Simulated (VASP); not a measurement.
# H-terminated Si(111): relaxation, ionisation energy and affinity, part 2 of 3

Where do the bulk band edges lie against the vacuum outside H-terminated Si(111)?

VASP 6.6.1, plane waves and PAW; the level of theory is named at each step.

So far, gap on the k-mesh (eV): step 3 (band edges of the bulk) 0.614.

### Step 4. Relaxing the slab

This step: PBE; plane waves and PAW (Si, H) (VASP 6.6.1).

System of this step: H-terminated Si(111). The cell holds 16 atoms: 14 Si and 2 H. Cell: a = 3.867 Å, b = 3.867 Å, c = 38.673 Å, α = 90.0°, β = 90.0°, γ = 60.0°. It derives from Si. 14 layers of Si at this functional's lattice, H on top and H below. Vacuum lies along c.

All atoms relax at the fixed cell.

Contents of INCAR:

```
SYSTEM = Si7H
PREC = Normal
ENCUT = 320
EDIFF = 1E-05
NELM = 120
ISMEAR = 0
SIGMA = 0.03
LREAL = Auto
ALGO = Fast
GGA = PE
NBANDS = 45
LORBIT = 11
LWAVE = .FALSE.
LCHARG = .FALSE.
KPAR = 4
IBRION = 2
NSW = 60
ISIF = 2
EDIFFG = -0.03
POTIM = 0.4
MAXMIX = 40
IDIPOL = 3
LDIPOL = .TRUE.
DIPOL = 0.5 0.5 0.5
```

Contents of POSCAR:

```
Si7H
1.0
    3.8669468306      0.0000000000      0.0000000000
    1.9334734153      3.3488741904      0.0000000000
    0.0000000000      0.0000000000     38.6734304113
Si H
14 2
Direct
    0.6666666700      0.6666666700      0.2448709600
    0.0000000000      0.0000000000      0.2652812800
    0.0000000000      0.0000000000      0.3265122500
    0.3333333300      0.3333333300      0.3469225800
    0.3333333300      0.3333333300      0.4081535500
    0.6666666700      0.6666666700      0.4285638700
    0.6666666700      0.6666666700      0.4897948400
    0.0000000000      0.0000000000      0.5102051600
    0.0000000000      0.0000000000      0.5714361300
    0.3333333300      0.3333333300      0.5918464500
    0.3333333300      0.3333333300      0.6530774200
    0.6666666700      0.6666666700      0.6734877500
    0.6666666700      0.6666666700      0.7347187200
    0.0000000000      0.0000000000      0.7551290400
    0.6666666700      0.6666666700      0.2068603700
    0.0000000000      0.0000000000      0.7931396300
```

Contents of KPOINTS:

```
Automatic mesh
0
Gamma
9 9 1
0 0 0
```

Potentials, in the order of the species: Si and H (PBE family, release 64).

Launch:

```sh
mpirun -np 4 vasp_std
```

What it wrote:

```text
[banner, memory and clock lines left out]
running    4 mpi-ranks, on    1 nodes
 distrk:  each k-point on    1 cores,    4 groups
 distr:  one band on    1 cores,    1 groups

 POSCAR found type information on POSCAR SiH
 POSCAR found :  2 types and      16 ions
 LDA part: xc-table for (Slater+PW92), standard interpolation
 POSCAR, INCAR and KPOINTS ok, starting setup
 FFT: planning ... GRIDC
 FFT: planning ... GRID_SOFT
 FFT: planning ... GRID
 WAVECAR not read
 entering main loop
       N       E                     dE             d eps       ncg     rms          rms(c)
DAV:   1     0.161995094624E+03    0.16200E+03   -0.15646E+04  1080   0.680E+02
DAV:   2    -0.682120947260E+02   -0.23021E+03   -0.21985E+03  1455   0.149E+02
DAV:   3    -0.837440253296E+02   -0.15532E+02   -0.15295E+02  1299   0.381E+01
DAV:   4    -0.843136416454E+02   -0.56962E+00   -0.56788E+00  1680   0.851E+00
DAV:   5    -0.843284100439E+02   -0.14768E-01   -0.14764E-01  1502   0.131E+00    0.138E+01
RMM:   6    -0.830783544759E+02    0.12501E+01   -0.60016E-01  1080   0.220E+00    0.826E+00
RMM:   7    -0.824874925710E+02    0.59086E+00   -0.16400E+00  1115   0.378E+00    0.708E-01
RMM:   8    -0.824836373689E+02    0.38552E-02   -0.13741E-01  1102   0.126E+00    0.271E-01
RMM:   9    -0.824847567001E+02   -0.11193E-02   -0.32449E-02  1192   0.599E-01    0.257E-01
RMM:  10    -0.824850311090E+02   -0.27441E-03   -0.68337E-03  1264   0.280E-01    0.260E-01
RMM:  11    -0.824849177992E+02    0.11331E-03   -0.11385E-03  1315   0.109E-01    0.354E-01
RMM:  12    -0.824841640781E+02    0.75372E-03   -0.37034E-03  1086   0.165E-01    0.108E-01
RMM:  13    -0.824843036663E+02   -0.13959E-03   -0.31777E-04  1114   0.543E-02    0.673E-02
RMM:  14    -0.824844877217E+02   -0.18406E-03   -0.94437E-05   977   0.282E-02    0.419E-02
RMM:  15    -0.824850882490E+02   -0.60053E-03   -0.29606E-04  1067   0.426E-02    0.275E-02
RMM:  16    -0.824853572086E+02   -0.26896E-03   -0.10684E-04   986   0.245E-02    0.398E-02
RMM:  17    -0.824855063436E+02   -0.14913E-03   -0.75805E-05   956   0.205E-02    0.163E-02
RMM:  18    -0.824855246689E+02   -0.18325E-04   -0.83674E-06   728   0.968E-03    0.113E-02
RMM:  19    -0.824855596853E+02   -0.35016E-04   -0.25579E-06   706   0.567E-03    0.619E-03
RMM:  20    -0.824856053143E+02   -0.45629E-04   -0.56596E-06   718   0.605E-03    0.413E-03
RMM:  21    -0.824856147641E+02   -0.94497E-05   -0.31927E-07   464   0.268E-03
   1 F= -.82485615E+02 E0= -.82485615E+02  d E =-.824856E+02
 curvature:   0.00 expect dE= 0.000E+00 dE for cont linesearch  0.000E+00
 trial: gam= 0.00000 g(F)=  0.778E-01 g(S)=  0.000E+00 ort = 0.000E+00 (trialstep = 0.100E+01)
 search vector abs. value=  0.778E-01
 bond charge predicted
       N       E                     dE             d eps       ncg     rms          rms(c)
DAV:   1    -0.824995001158E+02   -0.13895E-01   -0.99200E-01  1227   0.359E+00    0.479E-01
RMM:   2    -0.825068420124E+02   -0.73419E-02   -0.75161E-02  1094   0.106E+00    0.508E-01
RMM:   3    -0.825062785830E+02    0.56343E-03   -0.17730E-02  1122   0.496E-01    0.311E-01
RMM:   4    -0.825069515482E+02   -0.67297E-03   -0.34651E-03  1110   0.244E-01    0.361E-01
RMM:   5    -0.825060947046E+02    0.85684E-03   -0.74331E-03  1160   0.208E-01    0.925E-02
RMM:   6    -0.825059525035E+02    0.14220E-03   -0.51051E-04  1118   0.837E-02    0.475E-02
RMM:   7    -0.825059196888E+02    0.32815E-04   -0.17852E-04  1064   0.465E-02    0.264E-02
RMM:   8    -0.825059256978E+02   -0.60090E-05   -0.36327E-05   870   0.225E-02
   2 F= -.82505926E+02 E0= -.82505926E+02  d E =-.203109E-01
[...]
3 F= -.82511244E+02 E0= -.82511244E+02  d E =-.256293E-01
[...]
4 F= -.82511234E+02 E0= -.82511234E+02  d E =-.256192E-01
[...]
5 F= -.82511573E+02 E0= -.82511573E+02  d E =-.338892E-03
[...]
6 F= -.82511793E+02 E0= -.82511793E+02  d E =-.559126E-03
[...]
7 F= -.82512045E+02 E0= -.82512045E+02  d E =-.251539E-03
 ZBRENT: can't locate minimum, use default step
 trial-energy change:   -0.000252  1 .order   -0.000250   -0.000280   -0.000220
 step:   2.7073(harm=  3.1662)  dis= 0.00674  next Energy=   -82.512448 (dE=-0.655E-03)
 bond charge predicted
       N       E                     dE             d eps       ncg     rms          rms(c)
DAV:   1    -0.825122932296E+02   -0.24207E-03   -0.25780E-02  1100   0.594E-01    0.700E-02
RMM:   2    -0.825123773024E+02   -0.84073E-04   -0.12496E-03  1102   0.134E-01    0.402E-02
RMM:   3    -0.825123780200E+02   -0.71760E-06   -0.23417E-04  1179   0.633E-02    0.234E-02
RMM:   4    -0.825123768191E+02    0.12009E-05   -0.46513E-05   958   0.286E-02
   8 F= -.82512377E+02 E0= -.82512377E+02  d E =-.583682E-03
 curvature:  -3.13 expect dE=-0.536E-03 dE for cont linesearch -0.228E-06
 trial: gam= 0.26630 g(F)=  0.171E-03 g(S)=  0.000E+00 ort =-0.786E-05 (trialstep = 0.108E+01)
 search vector abs. value=  0.227E-03
 reached required accuracy - stopping structural energy minimisation
```

Elapsed: 51 s, on 4 MPI ranks of Intel Xeon 6975P-C (Granite Rapids), shared host; peak memory 1.1 GiB.

Parts of OUTCAR (step 4):

```text
  LATTYP: Found a hexagonal cell.
 ALAT       =     3.8669468306
 C/A-ratio  =    10.0010246081

 Subroutine GETGRP returns: Found 12 space group operations
 (whereof  6 operations were pure point group operations)

The static configuration has the point symmetry C_3v.
 The point group associated with its full space group is D_3d.

 Found     12 irreducible k-points:

   k-points           NKPTS =     12   k-points in BZ     NKDIM =     12   number of bands    NBANDS=     45

   dimension x,y,z NGX =    18 NGY =   18 NGZ =  180
   dimension x,y,z NGXF=    36 NGYF=   36 NGZF=  360

   ENCUT  =  320.0 eV  23.52 Ry    4.85 a.u.   5.64  5.64 56.41*2*pi/ulx,y,z

   NELECT =      58.0000    total number of electrons

 dipolmoment           0.000000      0.000000      0.000000 electrons x Angstroem

 E-fermi :   1.3799

 k-point     1 :       0.0000    0.0000    0.0000
  band No.  band energies     occupation
    ...
     25       0.8410      2.00000
     26       1.0520      2.00000
     27       1.0520      2.00000
     28       1.2276      2.00000
     29       1.2276      2.00000
     30       2.7898      0.00000
     31       2.8668      0.00000
     32       3.0288      0.00000
     33       3.2412      0.00000
     34       3.4767      0.00000
    ...

 k-point     2 :       0.1111   -0.0000    0.0000
  band No.  band energies     occupation
    ...
     25       0.3758      2.00000
     26       0.6228      2.00000
     27       0.7814      2.00000
     28       0.8716      2.00000
     29       1.0632      2.00000
     30       3.4355      0.00000
     31       3.4630      0.00000
     32       3.5284      0.00000
     33       3.5849      0.00000
     34       3.7238      0.00000
    ...

  Total       -0.3345224     -0.3345224     -0.4951739      0.0000000      0.0000000      0.0000000
  in kB       -1.0701779     -1.0701779     -1.5841218      0.0000000      0.0000000      0.0000000
  external PRESSURE =      -1.2414925 kB  Pullay stress =       0.0000000 kB

  energy-cutoff  :      320.00
  volume of cell :      500.82
      direct lattice vectors                 reciprocal lattice vectors
     3.866946831  0.000000000  0.000000000     0.258601952 -0.149303907  0.000000000
     1.933473415  3.348874190  0.000000000     0.000000000  0.298607814  0.000000000
     0.000000000  0.000000000 38.673430411     0.000000000  0.000000000  0.025857546

 POSITION                                       TOTAL-FORCE (eV/Angst)
 -----------------------------------------------------------------------------------
      3.86695      2.23258      9.49413        -0.000000     -0.000000      0.023371
      1.93347      3.34887     10.25833         0.000000     -0.000000     -0.026829
      3.86695      0.00000     12.62085         0.000000     -0.000000      0.001591
      1.93347      1.11629     13.40599         0.000000     -0.000000      0.018794
      1.93347      1.11629     15.77465         0.000000     -0.000000     -0.020348
      3.86695      2.23258     16.56730         0.000000     -0.000000     -0.001166
      3.86695      2.23258     18.93968         0.000000     -0.000000      0.000201
      0.00000      0.00000     19.73375        -0.000000      0.000000     -0.000201
      0.00000      0.00000     22.10613        -0.000000     -0.000000      0.001166
      1.93347      1.11629     22.89878        -0.000000     -0.000000      0.020348
      1.93347      1.11629     25.26744        -0.000000      0.000000     -0.018794
      3.86695      2.23258     26.05258        -0.000000      0.000000     -0.001591
      3.86695      2.23258     28.41510        -0.000000      0.000000      0.026829
      5.80042      3.34887     29.17930         0.000000      0.000000     -0.023371
      3.86695      2.23258      7.98937         0.000000      0.000000     -0.013321
      3.86695      0.00000     30.68406        -0.000000     -0.000000      0.013321
 -----------------------------------------------------------------------------------
    total drift:                               -0.000002     -0.000001     -0.000007

  FREE ENERGIE OF THE ION-ELECTRON SYSTEM (eV)
  ---------------------------------------------------
  free  energy   TOTEN  =       -82.5123768191 eV

  energy  without entropy=      -82.5123768191  energy(sigma->0) =      -82.51237682

 vacuum level on the upper side and lower side of the slab         5.891         5.891

 total charge
# of ion       s       p       d       tot
------------------------------------------
    1        0.742   0.960   0.000   1.703
    2        0.747   0.948   0.000   1.695
    3        0.749   0.934   0.000   1.683
    4        0.751   0.932   0.000   1.683
    5        0.751   0.930   0.000   1.681
    6        0.751   0.929   0.000   1.680
    7        0.751   0.929   0.000   1.680
    8        0.751   0.929   0.000   1.680
    9        0.751   0.929   0.000   1.680
   10        0.751   0.930   0.000   1.681
   11        0.751   0.932   0.000   1.683
   12        0.749   0.934   0.000   1.683
   13        0.747   0.948   0.000   1.695
   14        0.742   0.960   0.000   1.703
   15        0.561   0.012   0.000   0.573
   16        0.561   0.012   0.000   0.573
--------------------------------------------------
tot         11.605  13.149   0.000  24.754

[... 1 part as in an earlier step ...]

[... 7 further parts left out ...]
```

CONTCAR:

```
Si7H
   1.00000000000000
     3.8669468305999999    0.0000000000000000    0.0000000000000000
     1.9334734152999999    3.3488741904000001    0.0000000000000000
     0.0000000000000000    0.0000000000000000   38.6734304112999965
  Si              H
    14     2
Direct
     0.6666666699999979    0.6666666699999979    0.2454949982000251
     0.0000000000000000    1.0000000000000000    0.2652552467428237
     1.0000000000000000    0.0000000000000000    0.3263440915406066
     0.3333333300000021    0.3333333300000021    0.3466460458811985
     0.3333333300000021    0.3333333300000021    0.4078936536905995
     0.6666666699999979    0.6666666699999979    0.4283896524500861
     0.6666666699999979    0.6666666699999979    0.4897335408621763
     0.0000000000000000    0.0000000000000000    0.5102664591378239
     0.0000000000000000    0.0000000000000000    0.5716103475499139
     0.3333333300000021    0.3333333300000021    0.5921063463094004
     0.3333333300000021    0.3333333300000021    0.6533539541188015
     0.6666666699999979    0.6666666699999979    0.6736559084593935
     0.6666666699999979    0.6666666699999979    0.7347447532571832
     1.0000000000000000    1.0000000000000000    0.7545050017999749
     0.6666666699999979    0.6666666699999979    0.2065854576227357
     1.0000000000000000    0.0000000000000000    0.7934145423772643
```

The run keeps the 12 symmetry operations of its start, so it cannot find a distortion of lower symmetry.

The steps of the relaxation:

```
step  energy less that of the first step (eV)  largest force (eV/Å)
   1                                   0.0000                0.7889
   2                                  -0.0203                0.3163
   3                                  -0.0256                0.0419
   4                                  -0.0256                0.0416
   5                                  -0.0260                0.0318
   6                                  -0.0262                0.0438
   7                                  -0.0264                0.0398
   8                                  -0.0268                0.0268
```

The atoms that moved most (Å):

| atom | dx | dy | dz | length |
| --- | --- | --- | --- | --- |
| Si14 | 0.000 | 0.000 | -0.024 | 0.024 |
| Si1 | 0.000 | 0.000 | 0.024 | 0.024 |
| Si4 | 0.000 | 0.000 | -0.011 | 0.011 |
| Si11 | 0.000 | 0.000 | 0.011 | 0.011 |
| H16 | 0.000 | 0.000 | 0.011 | 0.011 |
| H15 | 0.000 | 0.000 | -0.011 | 0.011 |
| Si10 | 0.000 | 0.000 | 0.010 | 0.010 |
| Si5 | 0.000 | 0.000 | -0.010 | 0.010 |

The relaxed structure:

```
Si H
1.0
     3.86695    0.00000    0.00000
     1.93347    3.34887    0.00000
     0.00000    0.00000   38.67343
Si H
14 2
Direct
  0.66667 0.66667 0.24549
  0.00000 0.00000 0.26526
  0.00000 0.00000 0.32634
  0.33333 0.33333 0.34665
  0.33333 0.33333 0.40789
  0.66667 0.66667 0.42839
  0.66667 0.66667 0.48973
  0.00000 0.00000 0.51027
  0.00000 0.00000 0.57161
  0.33333 0.33333 0.59211
  0.33333 0.33333 0.65335
  0.66667 0.66667 0.67366
  0.66667 0.66667 0.73474
  0.00000 0.00000 0.75450
  0.66667 0.66667 0.20659
  0.00000 0.00000 0.79341
```

This step gave:

| Property | Result |
| --- | --- |
| electronic cycles | 53 |
| electrons | 58 |
| free energy (TOTEN) | -82.5124 eV |
| Fermi energy | 1.380 eV |
| dipole moment | 0, 0, 0 e·Å |
| gap on the k-mesh | 0.8236 eV |
| least direct gap on the k-mesh | 1.562 eV |

The run ended after 8 ionic steps, 0.027 eV below its first step, once the forces on the free atoms met EDIFFG = -0.03.

[end of part 2 of 3]

[Lines on the potential files, build, host, timing and source positions are cut from VASP's logs without a mark.]

[Logs are printed without paths, hosts, clocks, repeated set-up lines and the standing remarks that a program may print on its own settings, such as how far it seeks lower states.]

[Hosts, paths, dates, database ids (printed as entryN), source tags and the programs' standing remarks are cut or masked in the printed files.]

[Runs that stopped without an error message from VASP are left out.]

[In band tables of VASP the shares of atoms and orbitals are scaled to a sum of 1 inside the atoms' spheres.]
